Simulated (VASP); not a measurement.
# Gap, carriers and strain in Hg2Ge, part 3 of 3

Wanted: where the band edges of Hg2Ge lie, how heavy the carriers are and how strain moves the gap. The cell is generated by rule, not measured, and may not be a known phase.

VASP 6.6.1, plane waves and PAW; the level of theory is named at each step.

Still holding for the runs below: The k-mesh is coarse for a metal.

So far. Step 3 (Bands on a dense mesh): At 23.4 GPa the cell is away from the equilibrium volume of this level: left free, it would expand.

The structure was built from a prototype and need not be the compound's stable phase.

**6. Bands with HSE06**

This step: HSE06; plane waves and PAW (Ge_d, Hg); invented cell (VASP 6.6.1).

A quarter of screened exact exchange corrects much of the semilocal gap error; its cost forces a coarser mesh.

File INCAR:

```
SYSTEM = Hg2Ge
PREC = Accurate
ENCUT = 410
EDIFF = 1E-06
NELM = 100
ISMEAR = 0
SIGMA = 0.02
LREAL = .FALSE.
ALGO = Normal
LHFCALC = .TRUE.
AEXX = 0.25
GGA = PE
HFSCREEN = 0.2
LASPH = .TRUE.
NBANDS = 25
PRECFOCK = Fast
LORBIT = 11
LWAVE = .FALSE.
LCHARG = .FALSE.
KPAR = 4
ISIF = 2
```

File POSCAR:

```
Hg2Ge
1.0
    0.0000000000      3.0328200000      3.0328200000
    3.0328200000      0.0000000000      3.0328200000
    3.0328200000      3.0328200000      0.0000000000
Ge Hg
1 2
Direct
    0.0000000000      0.0000000000      0.0000000000
    0.2500000000      0.2500000000      0.2500000000
    0.7500000000      0.7500000000      0.7500000000
```

File KPOINTS:

```
Automatic mesh
0
Gamma
4 4 4
0 0 0
```

File KPOINTS_OPT:

```
Line mode
8
Line-mode
Reciprocal
  0.00000000   0.00000000   0.00000000 GAMMA
  0.50000000   0.00000000   0.50000000 X

  0.50000000   0.00000000   0.50000000 X
  0.50000000   0.25000000   0.75000000 W

  0.50000000   0.25000000   0.75000000 W
  0.37500000   0.37500000   0.75000000 K

  0.37500000   0.37500000   0.75000000 K
  0.00000000   0.00000000   0.00000000 GAMMA

  0.00000000   0.00000000   0.00000000 GAMMA
  0.50000000   0.50000000   0.50000000 L

  0.50000000   0.50000000   0.50000000 L
  0.62500000   0.25000000   0.62500000 U

  0.62500000   0.25000000   0.62500000 U
  0.50000000   0.25000000   0.75000000 W

  0.50000000   0.25000000   0.75000000 W
  0.50000000   0.50000000   0.50000000 L

  0.50000000   0.50000000   0.50000000 L
  0.37500000   0.37500000   0.75000000 K

  0.62500000   0.25000000   0.62500000 U
  0.50000000   0.00000000   0.50000000 X
```

Potentials, in the order of the species: Ge_d and Hg (LDA family, release 64).

The WAVECAR or CHGCAR of an earlier step is read.

On the command line:

```bash
$ mpirun -np 4 vasp_std
```

Log:

```text
[banner, memory and clock lines left out]
running    4 mpi-ranks, on    1 nodes
 distrk:  each k-point on    1 cores,    4 groups
 distr:  one band on    1 cores,    1 groups

 POSCAR found type information on POSCAR GeHg
 POSCAR found :  2 types and       3 ions
 [... a notice as in an earlier step ...]

 LDA part: xc-table for (Slater+PW92), standard interpolation
 found WAVECAR, reading the header
 POSCAR, INCAR and KPOINTS ok, starting setup
 FFT: planning ... GRIDC
 FFT: planning ... GRID_SOFT
 FFT: planning ... GRID
 reading WAVECAR
 the WAVECAR file was read successfully
 initial charge from wavefunction
 entering main loop
       N       E                     dE             d eps       ncg     rms          rms(c)
DAV:   1    -0.363126592849E+01   -0.36313E+01   -0.87772E-01   494   0.128E+01    0.246E+00
DAV:   2    -0.362005272205E+01    0.11213E-01   -0.10943E-01   404   0.352E+00    0.137E+00
DAV:   3    -0.361751842336E+01    0.25343E-02   -0.12439E-02   466   0.137E+00    0.913E-01
DAV:   4    -0.361761290193E+01   -0.94479E-04   -0.13833E-03   458   0.385E-01    0.591E-01
DAV:   5    -0.361764587178E+01   -0.32970E-04   -0.83724E-05   490   0.115E-01    0.348E-01
DAV:   6    -0.361775106640E+01   -0.10519E-03   -0.10902E-05   472   0.422E-02    0.209E-01
DAV:   7    -0.361802589050E+01   -0.27482E-03   -0.10715E-05   451   0.280E-02    0.130E-01
DAV:   8    -0.361867600821E+01   -0.65012E-03   -0.39565E-05   446   0.506E-02    0.951E-02
DAV:   9    -0.361954649226E+01   -0.87048E-03   -0.95111E-05   430   0.790E-02    0.684E-02
DAV:  10    -0.361965035177E+01   -0.10386E-03   -0.44079E-05   428   0.629E-02    0.417E-02
DAV:  11    -0.361946643103E+01    0.18392E-03   -0.18377E-05   510   0.375E-02    0.249E-02
DAV:  12    -0.361933733763E+01    0.12909E-03   -0.65166E-06   454   0.216E-02    0.149E-02
DAV:  13    -0.361925763765E+01    0.79700E-04   -0.27397E-06   373   0.122E-02    0.895E-03
DAV:  14    -0.361921141844E+01    0.46219E-04   -0.13595E-06   253   0.716E-03    0.540E-03
DAV:  15    -0.361918661915E+01    0.24799E-04   -0.11334E-06   240   0.450E-03    0.328E-03
DAV:  16    -0.361917558194E+01    0.11037E-04   -0.10079E-06   249   0.290E-03    0.204E-03
DAV:  17    -0.361917327625E+01    0.23057E-05   -0.96561E-07   248   0.199E-03    0.135E-03
DAV:  18    -0.361917643065E+01   -0.31544E-05   -0.95545E-07   232   0.145E-03    0.102E-03
DAV:  19    -0.361918292659E+01   -0.64959E-05   -0.93923E-07   232   0.126E-03    0.892E-04
DAV:  20    -0.361919140707E+01   -0.84805E-05   -0.91737E-07   232   0.124E-03    0.851E-04
DAV:  21    -0.361920099177E+01   -0.95847E-05   -0.88693E-07   224   0.118E-03    0.838E-04
DAV:  22    -0.361921112441E+01   -0.10133E-04   -0.85170E-07   233   0.116E-03    0.830E-04
DAV:  23    -0.361922143838E+01   -0.10314E-04   -0.81657E-07   232   0.115E-03    0.820E-04
DAV:  24    -0.361923169516E+01   -0.10257E-04   -0.78339E-07   232   0.113E-03    0.805E-04
DAV:  25    -0.361924174878E+01   -0.10054E-04   -0.75478E-07   224   0.111E-03    0.787E-04
DAV:  26    -0.361925150480E+01   -0.97560E-05   -0.73193E-07   232   0.108E-03    0.766E-04
DAV:  27    -0.361926090786E+01   -0.94031E-05   -0.71750E-07   232   0.106E-03    0.744E-04
DAV:  28    -0.361926991946E+01   -0.90116E-05   -0.71189E-07   225   0.105E-03    0.722E-04
DAV:  29    -0.361927852435E+01   -0.86049E-05   -0.71824E-07   232   0.103E-03    0.699E-04
DAV:  30    -0.361928669408E+01   -0.81697E-05   -0.73684E-07   232   0.103E-03    0.678E-04
DAV:  31    -0.361929443398E+01   -0.77399E-05   -0.77107E-07   232   0.102E-03    0.657E-04
DAV:  32    -0.361930173384E+01   -0.72999E-05   -0.82320E-07   224   0.101E-03    0.638E-04
DAV:  33    -0.361930858976E+01   -0.68559E-05   -0.89600E-07   232   0.102E-03    0.621E-04
DAV:  34    -0.361931500236E+01   -0.64126E-05   -0.99316E-07   233   0.104E-03    0.608E-04
DAV:  35    -0.361932096474E+01   -0.59624E-05   -0.11198E-06   232   0.106E-03    0.598E-04
DAV:  36    -0.361932646025E+01   -0.54955E-05   -0.12811E-06   224   0.110E-03    0.594E-04
DAV:  37    -0.361933148471E+01   -0.50245E-05   -0.14838E-06   232   0.114E-03    0.595E-04
DAV:  38    -0.361933600422E+01   -0.45195E-05   -0.17358E-06   232   0.119E-03    0.605E-04
DAV:  39    -0.361933998604E+01   -0.39818E-05   -0.20470E-06   224   0.126E-03    0.625E-04
DAV:  40    -0.361934337263E+01   -0.33866E-05   -0.24286E-06   233   0.134E-03    0.657E-04
DAV:  41    -0.361934612125E+01   -0.27486E-05   -0.28954E-06   224   0.143E-03    0.704E-04
DAV:  42    -0.361934815753E+01   -0.20363E-05   -0.34626E-06   232   0.156E-03    0.770E-04
DAV:  43    -0.361934938774E+01   -0.12302E-05   -0.41510E-06   224   0.169E-03    0.857E-04
DAV:  44    -0.361934970502E+01   -0.31728E-06   -0.49825E-06   224   0.185E-03
   1 F= -.36193497E+01 E0= -.36190652E+01  d E =-.569100E-03
 Start KPOINTS_OPT (optional k-point list driver)
k-point batch [1-8\80]
       N       E                     dE             ncg
DAV:   1     0.411597085190E+03   -0.37595E+04      499
DAV:   2    -0.208982160066E+04   -0.25014E+04      400
DAV:   3    -0.232586745193E+04   -0.23605E+03      466
DAV:   4    -0.233346383154E+04   -0.75964E+01      461
DAV:   5    -0.233357179232E+04   -0.10796E+00      453
DAV:   6    -0.233357419880E+04   -0.24065E-02      434
DAV:   7    -0.233357426922E+04   -0.70426E-04      450
DAV:   8    -0.233357427168E+04   -0.24580E-05      378
DAV:   9    -0.233357427178E+04   -0.95267E-07      281
[...]
k-point batch [73-80\80]
       N       E                     dE             ncg
DAV:   1     0.492471541341E+03   -0.86349E+04      482
DAV:   2    -0.217311923747E+04   -0.26656E+04      400
DAV:   3    -0.243113923817E+04   -0.25802E+03      440
DAV:   4    -0.243933334418E+04   -0.81941E+01      506
DAV:   5    -0.243945061671E+04   -0.11727E+00      461
DAV:   6    -0.243945259466E+04   -0.19779E-02      499
DAV:   7    -0.243945264863E+04   -0.53975E-04      467
DAV:   8    -0.243945265057E+04   -0.19418E-05      411
DAV:   9    -0.243945265065E+04   -0.74091E-07      339
```

The job ended after 24 min (4 MPI ranks of Intel Xeon Platinum 8259CL at 2.50GHz (Skylake/Cascade Lake), shared host; peak memory 1.1 GiB).

OUTCAR, selected parts (step 6):

```text
   k-points           NKPTS =      8   k-points in BZ     NKDIM =     64   number of bands    NBANDS=     25

   NELECT =      38.0000    total number of electrons

  exchange ACFDT corr.  =         0.00000000  see jH, gK, PRB 81, 115126

 E-fermi :   6.0813

 k-point     1 :       0.0000    0.0000    0.0000
  band No.  band energies     occupation
    ...
     13      -2.7868      2.00000
     14      -2.7846      2.00000
     15      -2.0274      2.00000
     16      -2.0262      2.00000
     17       5.8265      2.00000
     18       8.0039      0.00000
     19       8.0086      0.00000
     20       8.0159      0.00000
     21       8.2044      0.00000
     22       8.2072      0.00000
    ...

  Total       10.9322017     10.9322017     10.9322017     -0.0000000     -0.0000000      0.0000000
  in kB      313.9412025    313.9412025    313.9412025     -0.0000000     -0.0000000      0.0000000
  external PRESSURE =     313.9412025 kB  Pullay stress =       0.0000000 kB

 POSITION                                       TOTAL-FORCE (eV/Angst)
 -----------------------------------------------------------------------------------
      0.00000      0.00000      0.00000        -0.000000     -0.000000      0.000000
      1.51641      1.51641      1.51641         0.000000      0.000000      0.000000
      4.54923      4.54923      4.54923        -0.000000     -0.000000     -0.000000
 -----------------------------------------------------------------------------------
    total drift:                                0.000001      0.000001      0.000001

  FREE ENERGIE OF THE ION-ELECTRON SYSTEM (eV)
  ---------------------------------------------------
  free  energy   TOTEN  =        -3.6193497050 eV

  energy  without entropy=       -3.6187806055  energy(sigma->0) =       -3.61906516

[... 7 parts as in an earlier step ...]

[... 9 further parts left out ...]
```

The k-mesh is coarse for exact exchange; levels may shift by about 0.1 eV on a finer one.

This step gave:

```
SCF cycles              : 44
free energy (TOTEN)     : -3.619 eV
energy at zero smearing : -3.619 eV
Fermi energy            : 6.081 eV
pressure                : 31.39 GPa
```

Electronic bands along the path, in eV, zero at the Fermi level; # counts the bands kept:

| point | #5 | #6 | #7 | #8 | #9 | #10 | #11 | #12 |
| --- | --- | --- | --- | --- | --- | --- | --- | --- |
| Γ | -8.11 | -0.25 | 1.92 | 1.93 | 1.93 | 2.12 | 2.13 | 2.13 |
| 0.57 of the way | -8.14 | -3.51 | -2.28 | -2.28 | -1.14 | 2.52 | 6.70 | 6.70 |
| X | -8.17 | -6.33 | -3.84 | -3.83 | -1.63 | 1.94 | 9.07 | 10.33 |
| 0.43 of the way | -8.02 | -6.27 | -4.84 | -4.24 | 0.04 | 2.67 | 7.47 | 8.37 |
| W | -7.41 | -5.91 | -5.90 | -4.92 | 3.74 | 3.76 | 4.80 | 5.53 |
| 0.43 of the way | -7.56 | -6.13 | -6.06 | -4.08 | 1.92 | 4.54 | 5.23 | 6.41 |
| K | -7.72 | -6.49 | -6.12 | -2.72 | 0.20 | 4.40 | 6.57 | 8.12 |
| 0.57 of the way | -8.51 | -3.18 | -3.08 | 0.84 | 1.25 | 3.10 | 4.01 | 4.54 |
| Γ | -8.11 | -0.25 | 1.92 | 1.93 | 1.93 | 2.12 | 2.13 | 2.13 |
| 0.43 of the way | -8.53 | -3.48 | -0.36 | 0.62 | 0.64 | 3.67 | 3.67 | 4.06 |
| L | -8.79 | -8.53 | -0.82 | -0.04 | 0.01 | 3.96 | 3.96 | 5.27 |
| 0.43 of the way | -8.37 | -8.15 | -3.07 | -1.04 | 0.97 | 3.63 | 5.32 | 7.41 |
| U | -7.72 | -6.49 | -6.12 | -2.73 | 0.20 | 4.40 | 6.57 | 8.12 |
| 0.43 of the way | -7.62 | -6.27 | -6.09 | -3.63 | 1.31 | 4.48 | 5.70 | 6.83 |
| W | -7.41 | -5.91 | -5.90 | -4.92 | 3.74 | 3.76 | 4.80 | 5.53 |
| 0.43 of the way | -8.05 | -7.52 | -4.27 | -2.61 | 2.23 | 3.23 | 6.71 | 6.78 |
| L | -8.79 | -8.53 | -0.82 | -0.04 | 0.01 | 3.96 | 3.96 | 5.27 |
| 0.57 of the way | -8.24 | -7.78 | -3.98 | -1.53 | 0.81 | 4.26 | 6.11 | 6.69 |
| K | -7.72 | -6.49 | -6.12 | -2.72 | 0.20 | 4.40 | 6.57 | 8.12 |
| jump to U | -7.72 | -6.49 | -6.12 | -2.73 | 0.20 | 4.40 | 6.57 | 8.12 |
| 0.43 of the way | -8.05 | -6.27 | -5.31 | -3.43 | -0.49 | 2.72 | 7.84 | 9.12 |
| X | -8.17 | -6.33 | -3.84 | -3.83 | -1.63 | 1.94 | 9.07 | 10.33 |

Of the projections kept (Ge, Hg), the largest for each band there; the rest of the weight can lie on other orbitals:

| point | #5 | #6 | #7 | #8 | #9 | #10 | #11 | #12 |
| --- | --- | --- | --- | --- | --- | --- | --- | --- |
| Γ | Hg 1.00 | Ge 0.70 | Ge 0.63 | Ge 0.63 | Ge 0.63 | Hg 0.84 | Hg 0.84 | Hg 0.84 |
| X | Hg 1.00 | Hg 0.91 | Hg 0.56 | Hg 0.56 | Hg 0.94 | Hg 0.62 | Ge 0.73 | Ge 0.98 |
| W | Hg 0.74 | Hg 0.87 | Hg 0.87 | Hg 0.56 | Hg 0.68 | Hg 0.68 | Hg 0.61 | Ge 0.56 |
| K | Hg 0.79 | Hg 0.70 | Hg 0.89 | Hg 0.58 | Hg 0.80 | Hg 0.61 | Ge 0.50 | Hg 0.51 |
| Γ | Hg 1.00 | Ge 0.70 | Ge 0.63 | Ge 0.63 | Ge 0.63 | Hg 0.84 | Hg 0.84 | Hg 0.84 |
| L | Hg 0.82 | Hg 0.93 | Hg 0.61 | Ge 0.50 | Ge 0.50 | Hg 0.83 | Hg 0.83 | Hg 1.00 |

The electronic bands as a text plot (rows in eV, shown from -8.0 to 3.0 only):

```
    2.8 |* **      * *         *  **             *  *
    2.3 |**  ***                ***                            *
    1.8 |*      ***    *        ***                  *          *
    1.4 |                   ****** *            *
    0.9 | *         *   *  *  **    *      **         *   **
    0.5 |                 *     ** * **   *  **        * *  **
    0.0 |  *       *     *  **      *  ****    *        **    *
   -0.4 |****                     ** **    *           *
   -0.9 |                  *    **     ***  *         * * *    *
   -1.4 |  ****** *                       *            * * *    *
   -1.8 |        *        *    *    *        *       *      *
   -2.3 |   ***                            *  *       *      *
   -2.7 |                *                     *
   -3.2 |      *        *     *             *        *    *   *
   -3.6 |    ** **                   *          *   *          **
   -4.1 |         **   *    **                             *    *
   -4.6 |      *    *       **                   * *
   -5.0 |          ****               *      *    * *       *  *
   -5.5 |                  *                  *    *         *
   -5.9 |       *    ******                    ****
   -6.4 |        ****   ***            *       **  *          ***
   -6.9 |                                     *     *        *
   -7.3 |            **                      *   ***        *
   -7.8 |           *  ***              *     ***   *      * **
         Γ       X    W  K        Γ      L     U  W     L   K|U X
```

**7. Results**

```
gap, LDA                               : none
gap with spin-orbit coupling           : none
gap, HSE06 without spin-orbit coupling : none
```

**Reading.** At this level the bands overlap or touch. Masses were not obtained, since there is no gap at this level. The strain response was not obtained, since there is no gap at this level.

[Lines on the potential files, build, host, timing and source positions are cut from VASP's logs without a mark.]

[Logs are printed without paths, hosts, clocks, repeated set-up lines and the standing remarks that a program may print on its own settings, such as how far it seeks lower states.]

[Hosts, paths, dates, database ids (printed as entryN), source tags and the programs' standing remarks are cut or masked in the printed files.]

[In band tables of VASP the shares of atoms and orbitals are scaled to a sum of 1 inside the atoms' spheres.]
